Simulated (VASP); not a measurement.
# Y2NO2 in VASP: further runs, part 2 of 2

VASP 6.6.1. The steps go on from the part before.

## 5. Single point, PBE+D3(BJ) (strain along x +0.020, atoms relaxed)

Contents of INCAR:

```
PREC     = Accurate       # precision mode
ENCUT    = 520            # plane-wave cutoff, eV
EDIFF    = 1E-7           # SCF threshold, eV
ISMEAR   = 0              # smearing method
SIGMA    = 0.1            # smearing width, eV
LREAL    = F              # projectors in reciprocal space
LASPH    = T              # aspherical terms in the spheres
NELM     = 100            # most SCF steps
ALGO     = Fast           # electronic algorithm
ISIF     = 2              # what is computed and relaxed
LWAVE    = F              # write WAVECAR
LCHARG   = T              # write CHGCAR
LDIPOL   = T            
IDIPOL   = 3            
DIPOL    = 0.5 0.5 0.500
GGA      = PE             # functional
IVDW     = 12             # dispersion correction
LELF     = T              # ELF
LVHAR    = T            
LVACPOTAV= T            
NBANDS   = 28             # bands
```

Contents of KPOINTS:

```
Automatic mesh
0
Gamma
  12 12 1
```

Contents of POSCAR:

```
Y2NO2
1.0
    3.5978826325      0.0000000000      0.0000000000
   -1.7989413163      3.0547625094      0.0000000000
    0.0000000000      0.0000000000     34.0000000000
Y N O
2 1 2
Direct
    0.3312925753      0.6625851506      0.5445739271
    0.6687074247      0.3374148494      0.4554260729
    0.0000000000      0.0000000000      0.5000000000
    0.6675803664      0.3351607329      0.5666291137
    0.3324196336      0.6648392671      0.4333708863
```

Potentials or basis: VASP PAW PBE potentials, release 64 (Y_sv, N, O).

The run is started by

```console
cat potpaw_PBE.64/Y_sv/POTCAR potpaw_PBE.64/N/POTCAR potpaw_PBE.64/O/POTCAR > POTCAR
mpirun -np 1 vasp_std > vasp.out
```

OUTCAR:

```text
PREC = Accurate
   ENCUT = 520
   EDIFF = 1E-7
   ISMEAR = 0
   LREAL = F
   LASPH = T
   NELM = 100
   ISIF = 2
   GGA = PE
   IVDW = 12
 IVDW          = 12

 ion  position               nearest neighbor table
   1  0.331  0.663  0.545-   4 2.19   4 2.19   4 2.19   3 2.53   3 2.57   3 2.57   2 3.66   2 3.66
                             2 3.67
   2  0.669  0.337  0.455-   5 2.19   5 2.19   5 2.19   3 2.53   3 2.57   3 2.57   1 3.66   1 3.66
                             1 3.67
   3  0.000  0.000  0.500-   1 2.53   2 2.53   2 2.57   1 2.57   1 2.57   2 2.57
   4  0.668  0.335  0.567-   1 2.19   1 2.19   1 2.19
   5  0.332  0.665  0.433-   2 2.19   2 2.19   2 2.19

[... 963 lines left out ...]
  Total      -1.96335    -0.95431    -0.07398     0.00000     0.00984    -0.00000
  in kB      -8.41791    -4.09163    -0.31718     0.00000     0.04221    -0.00000
  external pressure =       -4.28 kB  Pullay stress =        0.00 kB

 VOLUME and BASIS-vectors are now :
 -----------------------------------------------------------------------------
  energy-cutoff  :      520.00
  volume of cell :      373.68
      direct lattice vectors                 reciprocal lattice vectors
     3.597882633  0.000000000  0.000000000     0.277941251  0.163678845  0.000000000
    -1.798941316  3.054762509  0.000000000     0.000000000  0.327357690  0.000000000
     0.000000000  0.000000000 34.000000000     0.000000000  0.000000000  0.029411765

 POSITION                                       TOTAL-FORCE (eV/Angst)
 -----------------------------------------------------------------------------------
     -0.00000      2.02404     18.51551        -0.000000      0.003616     -0.007258
      1.79894      1.03072     15.48449         0.000000     -0.003616      0.007258
      0.00000      0.00000     17.00000         0.000000      0.000000      0.000000
      1.79894      1.02384     19.26539        -0.000000      0.000146      0.001795
      0.00000      2.03093     14.73461         0.000000     -0.000146     -0.001795
 -----------------------------------------------------------------------------------
    total drift:                                0.000000      0.000000      0.000000

  FREE ENERGIE OF THE ION-ELECTRON SYSTEM (eV)
  ---------------------------------------------------
  free  energy   TOTEN  =       -43.5635801228 eV

  energy  without entropy=      -43.5446455159  energy(sigma->0) =      -43.55411282

 vacuum level on the upper side and lower side of the slab         1.665         1.665
```

OSZICAR:

```text
N       E                     dE             d eps       ncg     rms          rms(c)
DAV:   1     0.295816028287E+03    0.29582E+03   -0.17556E+04  3048   0.108E+03
DAV:   2    -0.189678769692E+01   -0.29771E+03   -0.29037E+03  3340   0.272E+02
DAV:   3    -0.480531802521E+02   -0.46156E+02   -0.45602E+02  3444   0.932E+01
[... 24 lines left out ...]
RMM:  28    -0.427597353725E+02   -0.53070E-06   -0.20164E-07  2556   0.209E-03    0.151E-04
RMM:  29    -0.427597357638E+02   -0.39134E-06   -0.90706E-08  2325   0.177E-03    0.242E-04
RMM:  30    -0.427597359454E+02   -0.18154E-06   -0.16653E-07  2397   0.170E-03    0.126E-04
RMM:  31    -0.427597360911E+02   -0.14577E-06   -0.29545E-08  2103   0.130E-03    0.876E-05
RMM:  32    -0.427597361603E+02   -0.69203E-07   -0.88656E-08  2095   0.127E-03
   1 F= -.43563580E+02 E0= -.43554113E+02  d E =-.189346E-01
```

It took 11 min on 1 thread of Intel Xeon 6975P-C (Granite Rapids), shared host; peak memory 0.77 GiB.

Results:

- Free energy: -43.5636 eV
- Largest force: 0.008 eV/Å
- Band gap on the k mesh: none (metal or under the smearing width)
- Dispersion energy per atom: -0.161 eV
- Work function of the upper face: 6.38 eV
- Work function of the lower face: 6.38 eV

Forces on the atoms (eV/Å):
```
Y    0.000  0.004 -0.007
Y    0.000 -0.004  0.007
N    0.000  0.000  0.000
O    0.000  0.000  0.002
O    0.000  0.000 -0.002
```

Caveat: an odd number of electrons without spin polarisation forces a metal; a magnetic or distorted state may lie lower.

## 6. The runs side by side

```tsv
cell	k mesh	further INCAR settings	gap on the mesh (eV)	largest force (eV/Å)	work function (eV)
P-3m1, 73.27 Å³/atom	12 × 12 × 1	ALGO = Fast; EDIFF = 1e-07; NBANDS = 28	none	0.01	-
P-3m1, 73.2 Å³/atom	12 × 12 × 1	ALGO = Fast; EDIFF = 1e-06; NBANDS = 28	none	0.02	6.56
P-3m1, 69.54 Å³/atom	6 × 6 × 1	ALGO = Fast; EDIFF = 1e-06; NBANDS = 28	none	4.30	-
strain along x +0.020, atoms relaxed	12 × 12 × 1	ALGO = Fast; EDIFF = 1e-07; NBANDS = 28	none	0.01	6.38
```

Alike in all rows: task single point; level PBE+D3(BJ); potentials or basis VASP PAW PBE potentials, release 64 (Y_sv, N, O); no spin polarisation; cutoff (eV) 520; smearing gaussian 0.1 eV.

Every run on the cell as given and a fine mesh finds a metal.

Caveats: an odd number of electrons without spin polarisation forces a metal; a magnetic or distorted state may lie lower.

Absolute energies hang on the potentials; compare differences alone.
